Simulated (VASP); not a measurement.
Shape and ions are relaxed at each volume.

Energy against volume of IrO$_{2}$ (rutile). The numbers are results of PBE GGA with D4 dispersion, VASP's PBE PAW potentials (set 64) (plane waves; VASP 6.6.1), not measurements.

```csv
V (Å³/atom),E (eV/atom)
10.138,-7.31150
10.462,-7.34097
10.786,-7.35048
11.109,-7.34318
11.433,-7.32169
```

Fit a third-order Birch-Murnaghan equation of state.

```yaml
volume_per_atom: 10.80 Å³/atom
bulk_modulus: 275 GPa
pressure_derivative_of_the_bulk_modulus: 4.71
```

The compound is IrO2 in the rutile structure. It was relaxed first.
